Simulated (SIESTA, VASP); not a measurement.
Input for VASP

**KPOINTS**
```
Automatic mesh
0
Gamma
3 5 3
0 0 0
```

### INCAR
```
! general
SYSTEM   =  PRu
PREC     =  Accurate
ENCUT    =  300
LREAL    =  .FALSE.
LASPH    =  .TRUE.

! electronic loop
EDIFF    =  1E-6
NELM     =  100
ALGO     =  Normal
LMAXMIX  =  4

! smearing
ISMEAR   =  -1
SIGMA    =  0.1

! functional
GGA      =  PS

! ions
IBRION   =  2
NSW      =  50
ISIF     =  3
EDIFFG   =  -0.01

! output
LWAVE    =  .FALSE.
LCHARG   =  .FALSE.
```

POSCAR:
```
PRu
1
    5.5333900000     0.0000000000     0.0000000000
    0.0000000000     3.1849300000     0.0000000000
    0.0000000000     0.0000000000     6.1312600000
P Ru
4 4
Direct
  0.6897100000   0.2500000000   0.0658600000
  0.3102900000   0.7500000000   0.9341400000
  0.8102900000   0.7500000000   0.5658600000
  0.1897100000   0.2500000000   0.4341400000
  0.4860600000   0.2500000000   0.7071200000
  0.5139400000   0.7500000000   0.2928800000
  0.0139400000   0.7500000000   0.2071200000
  0.9860600000   0.2500000000   0.7928800000
```

POTCAR, in this order: P Ru_pv (PBE.64 set). Program: vasp_std.

Q: Write an input for SIESTA that does the same calculation.

A: One input that does it (GGA PBEsol, numerical atomic orbitals DZP, PseudoDojo PBEsol standard norm-conserving potentials (rewritten from UPF to PSML)):
```
# files in the folder: P.psml Ru.psml (PseudoDojo PBEsol standard)
SystemName  PRu
SystemLabel siesta

NumberOfAtoms                8
NumberOfSpecies              2
%block ChemicalSpeciesLabel
  1 15 P
  2 44 Ru
%endblock ChemicalSpeciesLabel
LatticeConstant              1.0 Bohr
%block LatticeVectors
    10.456591641    0.000000000    0.000000000
     0.000000000    6.018645426    0.000000000
     0.000000000    0.000000000   11.586402199
%endblock LatticeVectors
AtomicCoordinatesFormat      Fractional
%block AtomicCoordinatesAndAtomicSpecies
     0.689710000    0.250000000    0.065860000  1
     0.310290000    0.750000000    0.934140000  1
     0.810290000    0.750000000    0.565860000  1
     0.189710000    0.250000000    0.434140000  1
     0.486060000    0.250000000    0.707120000  2
     0.513940000    0.750000000    0.292880000  2
     0.013940000    0.750000000    0.207120000  2
     0.986060000    0.250000000    0.792880000  2
%endblock AtomicCoordinatesAndAtomicSpecies

XC.functional                GGA
XC.authors                   PBEsol
PAO.BasisSize                DZP
PAO.EnergyShift              0.005 Ry
MeshCutoff                   350 Ry
%block kgrid.MonkhorstPack
    3   0   0  0.0
    0   5   0  0.0
    0   0   3  0.0
%endblock kgrid.MonkhorstPack
OccupationFunction           FD
ElectronicTemperature        1160.45 K

MaxSCFIterations             150
SCF.Mixer.Method             Pulay
SCF.Mixer.Weight             0.1
SCF.Mixer.History            6
SCF.DM.Tolerance             1.0E-05
Diag.ParallelOverK           true
MD.TypeOfRun                 CG
MD.Steps                     40
MD.MaxForceTol               0.02 eV/Ang
MD.VariableCell              true
MD.MaxStressTol              0.05 GPa
WriteForces                  true
```
Both inputs were run and reached self-consistency, which says nothing on mesh or cut-off. Potentials, basis and cut-offs are each code's own, so they don't translate, and total energies aren't comparable.

The structure comes from a computed database's PRu entry (Pnma); how it stands against other phases isn't given here.
